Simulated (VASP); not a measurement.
Computed with PBEsol GGA, VASP's PBE PAW potentials (set 64) (plane waves; VASP 6.6.1).

A VASP calculation is set up with these files.

KPOINTS_OPT:
```
k-points along high-symmetry lines
16
Line-mode
Reciprocal
  0.000000   0.000000   0.000000 ! GAMMA
  0.500000   0.000000   0.500000 ! X

  0.500000   0.000000   0.500000 ! X
  0.625000   0.250000   0.625000 ! U

  0.375000   0.375000   0.750000 ! K
  0.000000   0.000000   0.000000 ! GAMMA

  0.000000   0.000000   0.000000 ! GAMMA
  0.500000   0.500000   0.500000 ! L

  0.500000   0.500000   0.500000 ! L
  0.500000   0.250000   0.750000 ! W

  0.500000   0.250000   0.750000 ! W
  0.500000   0.000000   0.500000 ! X
```

File POSCAR:
```
Ge
1
    0.0000000000     2.8599880093     2.8599880093
    2.8599880093     0.0000000000     2.8599880093
    2.8599880093     2.8599880093     0.0000000000
Ge
2
Direct
  0.0000000000   0.0000000000   0.0000000000
  0.2500000000   0.2500000000   0.2500000000
```

KPOINTS:
```
Automatic mesh
0
Gamma
13 13 13
0 0 0
```

### INCAR
```
ENCUT = 400   # plane-wave cut-off (eV)
SIGMA = 0.05
SYSTEM = Ge
GGA = PS
LCHARG = .FALSE.
LREAL = .FALSE.
LMAXMIX = 4
EDIFF = 1E-7
LWAVE = .TRUE.
ISIF = 2   # forces and stress, cell fixed
PREC = Accurate
ISMEAR = 0
LORBIT = 11   # lm-projected
ALGO = Normal   # blocked Davidson
NELM = 100
LASPH = .TRUE.   # aspherical one-centre terms
```

POTCAR, in this order: Ge_d (PBE.64 set). Program: vasp_std.

The run wrote:

### OSZICAR
```
       N       E                     dE             d eps       ncg     rms          rms(c)
DAV:   1     0.148479727078E+03    0.14848E+03   -0.13509E+04  3126   0.366E+03
DAV:   2     0.896468649089E+01   -0.13952E+03   -0.13724E+03  3024   0.480E+02
DAV:   3    -0.943970743645E+01   -0.18404E+02   -0.18238E+02  3336   0.138E+02
DAV:   4    -0.999549008835E+01   -0.55578E+00   -0.55468E+00  3428   0.277E+01
DAV:   5    -0.100049975740E+02   -0.95075E-02   -0.95066E-02  3396   0.373E+00    0.312E+00
DAV:   6    -0.991425891091E+01    0.90739E-01   -0.36001E-02  3776   0.263E+00    0.179E+00
DAV:   7    -0.986718046639E+01    0.47078E-01   -0.67093E-02  3112   0.278E+00    0.157E-01
DAV:   8    -0.986819465810E+01   -0.10142E-02   -0.79186E-03  3296   0.146E+00    0.480E-02
DAV:   9    -0.986828692301E+01   -0.92265E-04   -0.32985E-04  3602   0.321E-01    0.149E-02
DAV:  10    -0.986830349828E+01   -0.16575E-04   -0.28991E-05  3418   0.588E-02    0.544E-03
DAV:  11    -0.986830507420E+01   -0.15759E-05   -0.26140E-06  3696   0.167E-02    0.153E-03
DAV:  12    -0.986830486954E+01    0.20466E-06   -0.74038E-07  3678   0.169E-02    0.271E-04
DAV:  13    -0.986830482851E+01    0.41031E-07   -0.13813E-08  1678   0.179E-03
   1 F= -.98683048E+01 E0= -.98682637E+01  d E =-.823545E-04
       N       E                     dE             ncg
       N       E                     dE             ncg
```

### OUTCAR
```
------------------------ aborting loop because EDIFF is reached ----------------------------------------
  FORCE on cell =-STRESS in cart. coord.  units (eV):
  Direction    XX          YY          ZZ          XY          YZ          ZX
  --------------------------------------------------------------------------------------
  Total       -0.5581614     -0.5581614     -0.5581614      0.0000000      0.0000000     -0.0000000
  in kB      -19.1138325    -19.1138325    -19.1138325      0.0000000      0.0000000     -0.0000000
  external PRESSURE =     -19.1138325 kB  Pullay stress =       0.0000000 kB
  volume of cell :       46.79
      direct lattice vectors                 reciprocal lattice vectors
     0.000000000  2.859988009  2.859988009    -0.174825908  0.174825908  0.174825908
     2.859988009  0.000000000  2.859988009     0.174825908 -0.174825908  0.174825908
     2.859988009  2.859988009  0.000000000     0.174825908  0.174825908 -0.174825908
 POSITION                                       TOTAL-FORCE (eV/Angst)
 -----------------------------------------------------------------------------------
      0.00000      0.00000      0.00000         0.000000      0.000000     -0.000000
      1.42999      1.42999      1.42999        -0.000000     -0.000000      0.000000
 -----------------------------------------------------------------------------------
    total drift:                                0.000000      0.000000      0.000000
  FREE ENERGIE OF THE ION-ELECTRON SYSTEM (eV)
  ---------------------------------------------------
  free  energy   TOTEN  =        -9.8683048285 eV

  energy  without entropy=       -9.8682224740  energy(sigma->0) =       -9.86826365

 total charge

# of ion       s       p       d       tot
------------------------------------------
    1        1.133   1.224  10.019  12.376
    2        1.133   1.224  10.019  12.376
--------------------------------------------------
tot          2.265   2.449  20.037  24.751
```
(Selected blocks of OUTCAR.)

The compound is Ge in the diamond structure. This cell is one point of a volume scan, at 1.03 of the reference volume.
